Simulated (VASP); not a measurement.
# LuHg (Pm-3m) in VASP: single point with PBEsol

Aim: the single point of LuHg with PBEsol.

Program: VASP 6.6.1. These are calculated values, not measurements. Logs are shortened: lines on timing, memory, paths and dates and some standing lists are left out, and cuts for length are marked.

## (1) The cell of the first run

Symmetry: Pm-3m, No. 221, cubic system. The conventional cell has a = 3.590 Å, b = 3.590 Å, c = 3.590 Å, α = 90.00°, β = 90.00°, γ = 90.00°. Lu (site symmetry m-3m) has 8 Hg at 3.11 Å and 6 Lu at 3.59 Å within 4.1 Å. Hg (site symmetry m-3m) has 8 Lu at 3.11 Å and 6 Hg at 3.59 Å within 4.1 Å.

## (2) Single point, PBEsol

Input file INCAR:

```
SYSTEM = LuHg
  PREC = Accurate
  ENCUT = 520
  EDIFF = 1E-6
  ISMEAR = 0
  SIGMA = 0.1
  LREAL = .False.
  LASPH = .True.
  NELM = 80
  ALGO = Fast
  ISIF = 2
  LWAVE = .False.
  LCHARG = .False.
  GGA = PS
  ISYM = 0
  NBANDS = 26
```

Input file KPOINTS:

```
regular mesh
0
Gamma
  10 7 14
  0 0 0
```

Input file POSCAR:

```
LuHg
1.0
    3.5896664627      0.0000000000      0.0000000000
    0.0000000000      5.0765549960      0.0000000000
    0.0000000000      2.5382774980      2.5382774980
Lu Hg
1 1
Direct
    0.0000000000      0.0000000000      0.0000000000
    0.5000000000      0.5000000000      0.0000000000
```

Potentials or basis: VASP PAW PBE potentials, release 64 (Lu, Hg).

Launch:

```console
> cat potpaw_PBE.64/Lu/POTCAR potpaw_PBE.64/Hg/POTCAR > POTCAR
> mpirun -np 1 vasp_std > vasp.out
```

OUTCAR:

```text
SYSTEM = LuHg
   PREC = Accurate
   ENCUT = 520
   EDIFF = 1E-6
   ISMEAR = 0
   LREAL = .False.
   LASPH = .True.
   NELM = 80
   ISIF = 2
   GGA = PS
   ISYM = 0

 ion  position               nearest neighbor table
   1  0.000  0.000  0.000-   2 3.11   2 3.11   2 3.11   2 3.11   2 3.11   2 3.11   2 3.11   2 3.11

   2  0.500  0.500  0.000-   1 3.11   1 3.11   1 3.11   1 3.11   1 3.11   1 3.11   1 3.11   1 3.11

IMPORTANT INFORMATION: All symmetrisations will be switched off!
NOSYMM: (Re-)initialisation of all symmetry stuff for point group C_1.

----------------------------------------------------------------------------------------

                                     Primitive cell

  volume of cell :      46.2554

  direct lattice vectors                    reciprocal lattice vectors
     3.589666463  0.000000000  0.000000000     0.278577414  0.000000000  0.000000000
     0.000000000  5.076554996  0.000000000     0.000000000  0.196983978 -0.196983978
     0.000000000  2.538277498  2.538277498     0.000000000  0.000000000  0.393967957

  length of vectors
     3.589666463  5.076554996  3.589666463     0.278577414  0.278577414  0.393967957

  position of ions in fractional coordinates (direct lattice)
     0.000000000  0.000000000  0.000000000
     0.500000000  0.500000000  0.000000000

  ion indices of the primitive-cell ions
   primitive index   ion index
                 1           1
                 2           2

----------------------------------------------------------------------------------------

 KPOINTS: regular mesh

Automatic generation of k-mesh.
 Grid dimensions read from file:
 generate k-points for:   10    7   14

 Generating k-lattice:

  Cartesian coordinates                     Fractional coordinates (reciprocal lattice)
     0.027857741  0.000000000  0.000000000     0.100000000  0.000000000  0.000000000
     0.000000000  0.028140568 -0.028140568     0.000000000  0.142857143  0.000000000
     0.000000000  0.000000000  0.028140568     0.000000000  0.000000000  0.071428571

  Length of vectors
     0.027857741  0.039796773  0.028140568

  Shift w.r.t. Gamma in fractional coordinates (k-lattice)
     0.000000000  0.000000000  0.000000000

 -----------------------------------------------------------------------------
|                                                                             |
|           W    W    AA    RRRRR   N    N  II  N    N   GGGG   !!!           |
|           W    W   A  A   R    R  NN   N  II  NN   N  G    G  !!!           |
|           W    W  A    A  R    R  N N  N  II  N N  N  G       !!!           |
|           W WW W  AAAAAA  RRRRR   N  N N  II  N  N N  G  GGG   !            |
[... 68 lines left out ...]
   EDIFFG = 0.1E-04   stopping-criterion for IOM
   NSW    =      0    number of steps for IOM
   IBRION =     -1    ionic relax: 0-MD 1-quasi-New 2-CG
   NFREE  =      0    steps in history (QN), initial steepest desc. (CG)
   ISIF   =      2    stress and relaxation
   ISYM   =      0    0-nonsym 1-usesym 2-fastsym
   POTIM  = 0.5000    time-step for ionic-motion
   TEBEG  =    0.0;   TEEND  =   0.0 temperature during run
   PSTRESS=    0.0 pullay stress
   NELECT =      37.0000    total number of electrons
   NUPDOWN=      -1.0000    fix difference up-down
   EMIN   =  10.00;   EMAX   =-10.00  energy-range for DOS
   EFERMI =   0.00;   METHOD = LEGACY
   ISMEAR =     0;   SIGMA  =   0.10  broadening in eV -4-tet -1-fermi 0-gaus
   EFERMI_NEDOS =   21; number of points for ismear=-14 and -15
   IALGO  =     68    algorithm
   IMIX   =      4    mixing-type and parameters
     AMIX     =   0.40;   BMIX     =  1.00
     AMIX_MAG =   1.60;   BMIX_MAG =  1.00
  volume/ion in A,a.u.               =      23.13       156.07
  Fermi-wavevector in a.u.,A,eV,Ry     =   1.519689  2.871795 31.422027  2.309454
  Thomas-Fermi vector in A             =   2.628641
   LORBIT       =      0    0 simple, 1 ext, 2 COOP (PROOUT), +10 PAW based schemes
   GGA     = PS    functional components
   LHFCALC =     F    Hartree Fock is set to
   AEXX    =    0.0000 exact exchange contribution
   IVDW    =     0    specifies the selected vdW correction
   LEPSILON=     F    determine dielectric tensor
   LRPA    =     F    only Hartree local field effects (RPA)
 non-spin polarized calculation
 RMM-DIIS sequential band-by-band and
 Gauss-broadening in eV      SIGMA  =   0.10
  energy-cutoff  :      520.00
  volume of cell :       46.26
 maximum number of plane-waves:      1266
   NGX = 13   NGY = 19   NGZ = 13

 number of electron      36.9999998 magnetization

 Free energy of the ion-electron system (eV)
  ---------------------------------------------------
  ext. energy  EPLUGINS =         0.00000000
  ---------------------------------------------------
  free energy    TOTEN  =        -6.59348485 eV

  energy without entropy =       -6.58597052  energy(sigma->0) =       -6.58972768

 E-fermi :   3.5882     XC(G=0): -11.6017

 val. band max:        3.5870135531   @ k =   0.2000   0.0000   0.2143
 cond. band min:       3.5934966622   @ k =   0.2000   0.2857   0.5000
 fundamental gap:      0.0064831091
 Fermi energy:         3.5881636302

 k-point     1 :       0.0000    0.0000    0.0000
  band No.  band energies     occupation
      1     -53.2453      2.00000
      2     -23.8280      2.00000
      3     -23.8280      2.00000
      4     -23.8272      2.00000
      5      -5.3354      2.00000
      6      -4.4796      2.00000
[... 685 lines left out ...]
     25      12.7553      0.00000
     26      13.0371      0.00000

 [... further k-points ...]

------------------------ aborting loop because EDIFF is reached ----------------------------------------

  FORCE on cell =-STRESS in cart. coord.  units (eV):
  Direction    XX          YY          ZZ          XY          YZ          ZX
  --------------------------------------------------------------------------------------
  -------------------------------------------------------------------------------------
  Total        0.0206616      0.0048913      0.0050297     -0.0000254      0.0001687     -0.0000055
  in kB        0.7156685      0.1694218      0.1742156     -0.0008795      0.0058444     -0.0001889
  external PRESSURE =       0.3531020 kB  Pullay stress =       0.0000000 kB

 VOLUME and BASIS-vectors are now :
 -----------------------------------------------------------------------------
  energy-cutoff  :      520.00
  volume of cell :       46.26
      direct lattice vectors                 reciprocal lattice vectors
     3.589666463  0.000000000  0.000000000     0.278577414  0.000000000  0.000000000
     0.000000000  5.076554996  0.000000000     0.000000000  0.196983978 -0.196983978
     0.000000000  2.538277498  2.538277498     0.000000000  0.000000000  0.393967957

 POSITION                                       TOTAL-FORCE (eV/Angst)
 -----------------------------------------------------------------------------------
      0.00000      0.00000      0.00000        -0.000000      0.000001     -0.000001
      1.79483      2.53828      0.00000         0.000000     -0.000001      0.000001
 -----------------------------------------------------------------------------------
    total drift:                                0.000004      0.000002     -0.000004

  FREE ENERGIE OF THE ION-ELECTRON SYSTEM (eV)
  ---------------------------------------------------
  free  energy   TOTEN  =        -6.5934848477 eV

  energy  without entropy=       -6.5859705214  energy(sigma->0) =       -6.58972768
```

OSZICAR:

```text
N       E                     dE             d eps       ncg     rms          rms(c)
DAV:   1     0.213486172318E+03    0.21349E+03   -0.15818E+04 34580   0.465E+03
[... 11 lines left out ...]
RMM:  13    -0.659348383915E+01   -0.44417E-04   -0.33992E-04 44143   0.789E-02    0.611E-02
RMM:  14    -0.659349523277E+01   -0.11394E-04   -0.12675E-04 39179   0.433E-02    0.620E-02
RMM:  15    -0.659349300509E+01    0.22277E-05   -0.45793E-05 34886   0.308E-02    0.490E-02
RMM:  16    -0.659348868097E+01    0.43241E-05   -0.23439E-05 33818   0.244E-02    0.424E-02
RMM:  17    -0.659348592325E+01    0.27577E-05   -0.10977E-05 31439   0.206E-02    0.295E-02
RMM:  18    -0.659348478719E+01    0.11361E-05   -0.60629E-06 30048   0.164E-02    0.180E-02
RMM:  19    -0.659348484766E+01   -0.60470E-07   -0.41169E-06 28300   0.136E-02
   1 F= -.65934848E+01 E0= -.65897277E+01  d E =-.751433E-02
```

Wall time 16 min (1 thread of Intel Xeon Platinum 8259CL at 2.50GHz (Skylake/Cascade Lake), shared host); peak memory 0.68 GiB.

Results:

| Property | Result |
| --- | --- |
| Free energy | -6.5935 eV |
| Pressure | 0.0 GPa |
| Band gap on the k mesh | zero (an odd number of electrons rules out a gap without spin polarisation) |

Levels at points of the mesh, in eV from the Fermi level:
| k point | band 17 | band 18 | band 19 | band 20 | band 21 | band 22 |
| --- | --- | --- | --- | --- | --- | --- |
| (0.00, 0.00, 0.00) | -5.48 | 0.44 | 0.44 | 4.49 | 4.49 | 4.49 |
| (0.50, 0.00, 0.00) | -5.11 | -4.59 | 0.10 | 1.24 | 1.24 | 4.18 |
| (0.00, 0.00, 0.50) | -4.64 | -0.92 | -0.92 | 0.33 | 3.40 | 3.40 |
| (0.50, 0.00, 0.50) | -2.14 | -2.14 | -2.14 | -1.60 | 5.34 | 5.34 |

Caveat: the PAW data sets were made with another functional, which shifts forces and pressure a little; spin-orbit coupling is left out, which moves the levels of the heavy elements.
